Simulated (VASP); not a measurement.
Level of theory: PBE GGA, VASP's PBE PAW potentials (set 64) (plane waves; VASP).

Input for VASP

KPOINTS:
```
Automatic mesh
0
Gamma
1 1 1
0 0 0
```

### POSCAR
```
B31N32
1
    7.2488848260     0.0000000000     0.0000000000
    0.0000000000     7.2488848260     0.0000000000
   -0.0000000000    -0.0000000000     7.2488848260
B N
31 32
Direct
  0.5000000000   0.0000000000   0.0000000000
  0.7500000000   0.2500000000   0.0000000000
  0.7500000000   0.0000000000   0.2500000000
  0.0000000000   0.0000000000   0.0000000000
  0.2500000000   0.2500000000   0.0000000000
  0.5000000000   0.5000000000   0.0000000000
  0.7500000000   0.7500000000   0.0000000000
  0.2500000000   0.0000000000   0.2500000000
  0.5027990000   0.2568010000   0.2518910000
  0.7431490000   0.4940840000   0.2509450000
  0.5000000000   0.0000000000   0.5000000000
  0.7441190000   0.2469870000   0.4942700000
  0.7500000000   0.0000000000   0.7500000000
  0.0000000000   0.5000000000   0.0000000000
  0.2500000000   0.7500000000   0.0000000000
  0.0000000000   0.2500000000   0.2500000000
  0.2494390000   0.5006050000   0.2510590000
  0.5020570000   0.7566080000   0.2529940000
  0.0000000000   0.0000000000   0.5000000000
  0.2433970000   0.2446250000   0.4964780000
  0.7539510000   0.7458770000   0.4992010000
  0.2500000000   0.0000000000   0.7500000000
  0.4990230000   0.2521100000   0.7493740000
  0.7498040000   0.4956120000   0.7454940000
  0.0000000000   0.7500000000   0.2500000000
  0.0000000000   0.5000000000   0.5000000000
  0.2433220000   0.7557970000   0.4964760000
  0.0000000000   0.2500000000   0.7500000000
  0.2499470000   0.4936110000   0.7434810000
  0.5057240000   0.7504860000   0.7502920000
  0.0000000000   0.7500000000   0.7500000000
  0.6250000000   0.1250000000   0.1250000000
  0.8750000000   0.3750000000   0.1250000000
  0.8750000000   0.1250000000   0.3750000000
  0.1250000000   0.1250000000   0.1250000000
  0.3787780000   0.3756750000   0.1202730000
  0.6279950000   0.6183040000   0.1251820000
  0.8750000000   0.8750000000   0.1250000000
  0.3797080000   0.1264600000   0.3743830000
  0.6183380000   0.3700150000   0.3770100000
  0.8773430000   0.6298060000   0.3716110000
  0.6318420000   0.1194690000   0.6291040000
  0.8806610000   0.3780770000   0.6289370000
  0.8750000000   0.1250000000   0.8750000000
  0.1250000000   0.6250000000   0.1250000000
  0.3750000000   0.8750000000   0.1250000000
  0.1259300000   0.3751480000   0.3750930000
  0.3685730000   0.6208280000   0.3717210000
  0.6276320000   0.8746890000   0.3769150000
  0.1250000000   0.1250000000   0.6250000000
  0.3799040000   0.3682310000   0.6198080000
  0.6221070000   0.6255510000   0.6196640000
  0.8750000000   0.8750000000   0.6250000000
  0.3750000000   0.1250000000   0.8750000000
  0.6305630000   0.3752700000   0.8810440000
  0.8750000000   0.6250000000   0.8750000000
  0.1250000000   0.8750000000   0.3750000000
  0.1243460000   0.6199750000   0.6187610000
  0.3711040000   0.8732700000   0.6240880000
  0.1250000000   0.3750000000   0.8750000000
  0.3687540000   0.6221390000   0.8687360000
  0.6250000000   0.8750000000   0.8750000000
  0.1250000000   0.8750000000   0.8750000000
```

**INCAR**
```
SYSTEM = B31N32
PREC = Normal
ENCUT = 400
EDIFF = 1E-5
NELM = 100
ALGO = Fast
LREAL = Auto
LASPH = .TRUE.
ISMEAR = 0
SIGMA = 0.05
GGA = PE
LWAVE = .TRUE.
LCHARG = .FALSE.
NELMIN = 4
ISYM = 0
NELECT = 255.0
ISPIN = 2
NUPDOWN = 1
MAGMOM = 63*0.0159
LORBIT = 10
IBRION = 2
ISIF = 2
NSW = 60
EDIFFG = -0.03
```

POTCAR, in this order: B N (PBE.64 set). Program: vasp_gam.

Problem. What will the output report for the number of irreducible k-points (NKPTS), largest plane-wave count, FFT grid (NGX, NGY, NGZ)?

Solution. 
The number of irreducible k-points (NKPTS) is 1. The largest plane-wave count is 3466 and the FFT grid (NGX, NGY, NGZ) comes out as 36 × 36 × 36.

The cell is a supercell with a defect, built from BN (zinc blende): vac_B, charge -2.
